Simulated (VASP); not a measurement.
# Be3PF3 (Amm2) in VASP: a series of runs, part 2 of 2

VASP 6.6.1. Earlier steps stand in the parts before.

## (4) Single point, PBEsol (atoms displaced along a vibrational mode)

INCAR reads:

```
  PREC = Accurate
  ENCUT = 520
  EDIFF = 1E-7
  ISMEAR = 0
  SIGMA = 0.02
  LREAL = False
  LASPH = True
  NELM = 60
  ALGO = Normal
  ISIF = 2
  LWAVE = False
  LCHARG = False
  GGA = PS
  NBANDS = 25
```

KPOINTS reads:

```
regular mesh
0
Gamma
  8 8 8
```

POSCAR reads:

```
Be3PF3
1.0
    4.1386694348      0.0000000000      0.0000000000
    0.0000000000      4.1386694348      0.0000000000
    0.0000000000      0.0000000000      4.1386694348
Be P F
3 1 3
Direct
    0.0000000000      0.3974878097      0.3974878097
    0.5000000000      0.0046077938      0.3974878097
    0.5000000000      0.3974878097      0.0046077938
    0.5000000000      0.5141691350      0.5141691350
    0.5000000000      0.0396595836      0.0396595836
    0.0000000000      0.4926510688      0.0396595836
    0.0000000000      0.0396595836      0.4926510688
```

Potentials or basis: VASP PAW PBE potentials, release 64 (Be, P, F).

The run is started by

```console
$ cat potpaw_PBE.64/Be/POTCAR potpaw_PBE.64/P/POTCAR potpaw_PBE.64/F/POTCAR > POTCAR
$ mpirun -np 1 vasp_std > vasp.out
```

OUTCAR:

```text
PREC = Accurate
   ENCUT = 520
   EDIFF = 1E-7
   ISMEAR = 0
   LREAL = False
   LASPH = True
   NELM = 60
   ISIF = 2
   GGA = PS

 ion  position               nearest neighbor table
   1  0.000  0.397  0.397-   6 1.53   7 1.53   4 2.18   4 2.18
   2  0.500  0.005  0.397-   5 1.49   4 2.09   7 2.11   7 2.11   4 2.16   3 2.30
   3  0.500  0.397  0.005-   5 1.49   4 2.09   6 2.11   6 2.11   4 2.16   2 2.30
   4  0.500  0.514  0.514-   2 2.09   3 2.09   3 2.16   2 2.16   1 2.18   1 2.18
   5  0.500  0.040  0.040-   2 1.49   3 1.49
   6  0.000  0.493  0.040-   1 1.53   3 2.11   3 2.11
   7  0.000  0.040  0.493-   1 1.53   2 2.11   2 2.11

  LATTYP: Found a simple cubic cell.
 ALAT       =     4.1386694348

  Lattice vectors:

 A1 = (   4.1386694348,   0.0000000000,   0.0000000000)
 A2 = (   0.0000000000,   4.1386694348,   0.0000000000)
 A3 = (   0.0000000000,   0.0000000000,   4.1386694348)

Analysis of symmetry for initial positions (statically):
=====================================================================
 Subroutine PRICEL returns:
 Original cell was already a primitive cell.

 Routine SETGRP: Setting up the symmetry group for a
 simple cubic supercell.

 Subroutine GETGRP returns: Found  4 space group operations
 (whereof  4 operations were pure point group operations)
 out of a pool of 48 trial point group operations.

The static configuration has the point symmetry C_2v.

Analysis of symmetry for dynamics (positions and initial velocities):
=====================================================================
 Subroutine PRICEL returns:
 Original cell was already a primitive cell.

 Routine SETGRP: Setting up the symmetry group for a
 simple cubic supercell.

 Subroutine GETGRP returns: Found  4 space group operations
 (whereof  4 operations were pure point group operations)
 out of a pool of 48 trial point group operations.

The dynamic configuration has the point symmetry C_2v.

 Subroutine INISYM returns: Found  4 space group operations
 (whereof  4 operations are pure point group operations),
 and found     1 'primitive' translations

----------------------------------------------------------------------------------------

                                     Primitive cell

  volume of cell :      70.8895

  direct lattice vectors                    reciprocal lattice vectors
     4.138669435  0.000000000  0.000000000     0.241623550  0.000000000  0.000000000
     0.000000000  4.138669435  0.000000000     0.000000000  0.241623550  0.000000000
     0.000000000  0.000000000  4.138669435     0.000000000  0.000000000  0.241623550

  length of vectors
     4.138669435  4.138669435  4.138669435     0.241623550  0.241623550  0.241623550

  position of ions in fractional coordinates (direct lattice)
     0.000000000  0.397487810  0.397487810
     0.500000000  0.004607794  0.397487810
     0.500000000  0.397487810  0.004607794
     0.500000000  0.514169135  0.514169135
     0.500000000  0.039659584  0.039659584
     0.000000000  0.492651069  0.039659584
     0.000000000  0.039659584  0.492651069

  ion indices of the primitive-cell ions
   primitive index   ion index
                 1           1
                 2           2
                 3           3
[... 35 lines left out ...]
  0.000000  0.125000  0.000000      4.000000
  0.250000  0.000000  0.000000      2.000000
  0.000000  0.250000  0.000000      4.000000
  0.375000  0.000000  0.000000      2.000000
[... 16 lines left out ...]
  0.125000  0.000000  0.500000      4.000000
  0.250000  0.250000  0.000000      8.000000
 [... further k-points ...]
   k-points           NKPTS =    105   k-points in BZ     NKDIM =    105   number of bands    NBANDS=     25
   number of dos      NEDOS =    301   number of ions     NIONS =      7
   total plane-waves  NPLWV =  32768
   dimension x,y,z NGX =    32 NGY =   32 NGZ =   32
   dimension x,y,z NGXF=    64 NGYF=   64 NGZF=   64
   ions per type =               3   1   3
   NGX,Y,Z   is equivalent  to a cutoff of  12.85, 12.85, 12.85 a.u.
   NGXF,Y,Z  is equivalent  to a cutoff of  25.71, 25.71, 25.71 a.u.
 SYSTEM =  unknown system
   PREC   = accura    normal or accurate (medium, high low for compatibility)
   ISTART =      0    job   : 0-new  1-cont  2-samecut
   ICHARG =      2    charge: 1-file 2-atom 10-const
   ISPIN  =      1    spin polarized calculation?
   LNONCOLLINEAR =      F non collinear calculations
   LSORBIT =      F    spin-orbit coupling
   LASPH  =      T    aspherical Exc in radial PAW
   ENCUT  =  520.0 eV  38.22 Ry    6.18 a.u.   7.70  7.70  7.70*2*pi/ulx,y,z
   NELM   =     60;   NELMIN=  2; NELMDL= -5     # of ELM steps
   EDIFF  = 0.1E-06   stopping-criterion for ELM
   LREAL  =      F    real-space projection
   EDIFFG = 0.1E-05   stopping-criterion for IOM
   NSW    =      0    number of steps for IOM
   IBRION =     -1    ionic relax: 0-MD 1-quasi-New 2-CG
   NFREE  =      0    steps in history (QN), initial steepest desc. (CG)
   ISIF   =      2    stress and relaxation
   ISYM   =      2    0-nonsym 1-usesym 2-fastsym
   POTIM  = 0.5000    time-step for ionic-motion
   TEBEG  =    0.0;   TEEND  =   0.0 temperature during run
   PSTRESS=    0.0 pullay stress
   NELECT =      32.0000    total number of electrons
   NUPDOWN=      -1.0000    fix difference up-down
   EMIN   =  10.00;   EMAX   =-10.00  energy-range for DOS
   EFERMI =   0.00;   METHOD = LEGACY
   ISMEAR =     0;   SIGMA  =   0.02  broadening in eV -4-tet -1-fermi 0-gaus
   EFERMI_NEDOS =   21; number of points for ismear=-14 and -15
   IALGO  =     38    algorithm
   IMIX   =      4    mixing-type and parameters
     AMIX     =   0.40;   BMIX     =  1.00
     AMIX_MAG =   1.60;   BMIX_MAG =  1.00
  volume/ion in A,a.u.               =      10.13        68.34
  Fermi-wavevector in a.u.,A,eV,Ry     =   1.255830  2.373174 21.457860  1.577108
  Thomas-Fermi vector in A             =   2.389567
   LORBIT       =      0    0 simple, 1 ext, 2 COOP (PROOUT), +10 PAW based schemes
   GGA     = PS    functional components
   LHFCALC =     F    Hartree Fock is set to
   AEXX    =    0.0000 exact exchange contribution
   IVDW    =     0    specifies the selected vdW correction
   LEPSILON=     F    determine dielectric tensor
   LRPA    =     F    only Hartree local field effects (RPA)
 non-spin polarized calculation
 Gauss-broadening in eV      SIGMA  =   0.02
  energy-cutoff  :      520.00
  volume of cell :       70.89
 maximum number of plane-waves:      1935
   NGX = 15   NGY = 15   NGZ = 15

 number of electron      32.0000005 magnetization

 Free energy of the ion-electron system (eV)
  ---------------------------------------------------
  ext. energy  EPLUGINS =         0.00000000
  ---------------------------------------------------
  free energy    TOTEN  =       -35.64000569 eV

  energy without entropy =      -35.64000569  energy(sigma->0) =      -35.64000569

 E-fermi :   3.5598     XC(G=0): -10.1553

 val. band max:        3.4503342899   @ k =   0.0000   0.0000   0.0000
 cond. band min:       6.3586345561   @ k =   0.0000   0.0000   0.0000
 fundamental gap:      2.9083002662
 Fermi energy:         3.5598141207

 k-point     1 :       0.0000    0.0000    0.0000
  band No.  band energies     occupation
      1     -22.0888      2.00000
      2     -20.1126      2.00000
      3     -19.7813      2.00000
      4      -6.1521      2.00000
      5      -4.8920      2.00000
      6      -4.4502      2.00000
[... 661 lines left out ...]
     24      13.8647      0.00000
     25      15.2625      0.00000

 [... further k-points ...]

------------------------ aborting loop because EDIFF is reached ----------------------------------------

  FORCE on cell =-STRESS in cart. coord.  units (eV):
  Direction    XX          YY          ZZ          XY          YZ          ZX
  --------------------------------------------------------------------------------------
  -------------------------------------------------------------------------------------
  Total        1.3758358      7.1694219      7.1694219     -0.0000000      0.0609444      0.0000000
  in kB       31.0953154    162.0363691    162.0363691     -0.0000000      1.3774061      0.0000000
  external PRESSURE =     118.3893512 kB  Pullay stress =       0.0000000 kB

 VOLUME and BASIS-vectors are now :
 -----------------------------------------------------------------------------
  energy-cutoff  :      520.00
  volume of cell :       70.89
      direct lattice vectors                 reciprocal lattice vectors
     4.138669435  0.000000000  0.000000000     0.241623550  0.000000000  0.000000000
     0.000000000  4.138669435  0.000000000     0.000000000  0.241623550  0.000000000
     0.000000000  0.000000000  4.138669435     0.000000000  0.000000000  0.241623550

 POSITION                                       TOTAL-FORCE (eV/Angst)
 -----------------------------------------------------------------------------------
      0.00000      1.64507      1.64507         0.000000      0.248540      0.248540
      2.06933      0.01907      1.64507        -0.000000     -0.337684      1.044727
      2.06933      1.64507      0.01907         0.000000      1.044727     -0.337684
      2.06933      2.12798      2.12798         0.000000      0.896958      0.896958
      2.06933      0.16414      0.16414         0.000000     -1.090536     -1.090536
      0.00000      2.03892      0.16414         0.000000     -0.439842     -0.322163
      0.00000      0.16414      2.03892         0.000000     -0.322163     -0.439842
 -----------------------------------------------------------------------------------
    total drift:                                0.000000     -0.000518     -0.000519

  FREE ENERGIE OF THE ION-ELECTRON SYSTEM (eV)
  ---------------------------------------------------
  free  energy   TOTEN  =       -35.6400056947 eV

  energy  without entropy=      -35.6400056947  energy(sigma->0) =      -35.64000569
```

Run time: 86 s. Hardware: 1 thread of Intel Xeon 6975P-C (Granite Rapids), shared host; peak memory 0.28 GiB.

What came out:

| Quantity | Value |
| --- | --- |
| Free energy | -35.6400 eV |
| Pressure | 11.8 GPa |
| Largest force | 1.542 eV/Å |
| Band gap on the k mesh | 2.91 eV |

Forces on the atoms (eV/Å):
```
Be   0.000  0.249  0.249
Be   0.000 -0.338  1.045
Be   0.000  1.045 -0.338
P    0.000  0.897  0.897
F    0.000 -1.091 -1.091
F    0.000 -0.440 -0.322
F    0.000 -0.322 -0.440
```

Stress tensor (GPa, compression positive):
```
 3.11  0.00  0.00
 0.00 16.20  0.14
 0.00  0.14 16.20
```

Levels at points of the mesh, in eV from the valence-band top:
```tsv
k point	band 14	band 15	band 16	band 17	band 18	band 19
(0.00, 0.00, 0.00)	-1.04	-0.92	0.00	2.91	3.39	5.75
(0.50, 0.00, 0.00)	-2.27	-1.54	-1.49	4.35	5.44	6.79
(0.00, 0.50, 0.00)	-2.70	-1.44	-0.54	3.82	4.83	7.16
(0.50, 0.50, 0.00)	-2.05	-1.24	-1.15	4.84	4.87	6.95
(0.00, 0.50, 0.50)	-2.16	-1.95	-1.19	4.80	5.34	6.94
(0.50, 0.50, 0.50)	-0.83	-0.60	-0.33	4.30	4.40	4.70
```

Caveat: the cell differs from its parent crystal (atoms displaced along a vibrational mode); the cell stands under pressure; the PAW data sets were made with another functional, which shifts forces and pressure a little. A k mesh can miss the band edges.

## (5) Overview

```tsv
cell	gap on the mesh (eV)	pressure (GPa)	largest force (eV/Å)
as given, atomic positions A	3.48	2.0	1.79
as given, atomic positions B	3.50	0.4	1.02
as given, atomic positions C	2.91	11.8	1.54
```

Alike in all rows: task single point; level PBEsol; potentials or basis VASP PAW PBE potentials, release 64 (Be, P, F); no spin polarisation; k mesh 8 × 8 × 8; cutoff (eV) 520; smearing gaussian 0.02 eV.

Caveats: the PAW data sets were made with another functional, which shifts forces and pressure a little; the cell stands under pressure (at least some runs).

Absolute energies hang on the potentials; compare differences alone.
